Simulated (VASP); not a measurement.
Input:

```
CELL_PARAMETERS angstrom
      0.00000     2.16453     2.16453
      2.16453     0.00000     2.16453
      2.16453     2.16453     0.00000
ATOMIC_POSITIONS crystal
  Be 0.25000 0.25000 0.25000
  Be 0.75000 0.75000 0.75000
  C  0.00000 0.00000 0.00000
```

Method: PBE GGA, VASP's PBE PAW potentials (set 64) (plane waves; VASP). Settings: 600 eV cut-off, 12×12×12 Γ-centred mesh, Gaussian smearing of 0.050 eV, potentials Be C.

Each row applies one change to this cell, which was relaxed at other settings and keeps the small stress of the first row; at a fixed cut-off the stress holds a Pulay part, so it need not integrate to ΔE exactly. Stress is in GPa, positive when the cell is compressed; gaps are those on the k-mesh, and 0.00 means metallic.

| change | ΔE (meV/atom) | σxx | σyy | σzz | largest shear component, with its sign (GPa) | gap (eV) |
|---|---|---|---|---|---|---|
| none | 0.0 | 0.18 | 0.18 | 0.18 | 0.00 | 1.16 |
| shear strain γ_xy = +0.5 % with the ions relaxed | 0.1 | 0.18 | 0.18 | 0.17 | -1.02 | 1.15 |
| shear strain γ_xy = -0.5 % with the ions relaxed | 0.1 | 0.18 | 0.18 | 0.17 | 1.02 | 1.15 |
| shear strain γ_xy = +1.0 % with the ions relaxed | 0.4 | 0.20 | 0.20 | 0.18 | -2.05 | 1.14 |
| shear strain γ_xy = -1.0 % with the ions relaxed | 0.4 | 0.20 | 0.20 | 0.18 | 2.05 | 1.14 |
| shear strain γ_xy = +1.5 % with the ions relaxed | 1.0 | 0.24 | 0.24 | 0.20 | -3.06 | 1.12 |
| shear strain γ_xy = -1.5 % with the ions relaxed | 1.0 | 0.24 | 0.24 | 0.20 | 3.06 | 1.12 |
| shear strain γ_xy = +2.0 % with the ions relaxed | 1.7 | 0.30 | 0.30 | 0.23 | -4.08 | 1.11 |
| shear strain γ_xy = -2.0 % with the ions relaxed | 1.7 | 0.30 | 0.30 | 0.23 | 4.08 | 1.11 |
| shear strain γ_xy = +2.5 % with the ions relaxed | 2.7 | 0.38 | 0.38 | 0.26 | -5.11 | 1.09 |
| shear strain γ_xy = -2.5 % with the ions relaxed | 2.7 | 0.38 | 0.38 | 0.26 | 5.11 | 1.09 |
| shear strain γ_xy = +3.0 % with the ions relaxed | 3.9 | 0.47 | 0.47 | 0.30 | -6.13 | 1.07 |
| shear strain γ_xy = -3.0 % with the ions relaxed | 3.9 | 0.47 | 0.47 | 0.30 | 6.13 | 1.07 |

Failed runs are left out, and for metals the shear rows, which the mesh's noise covers.

The compound is Be2C in the antifluorite structure.
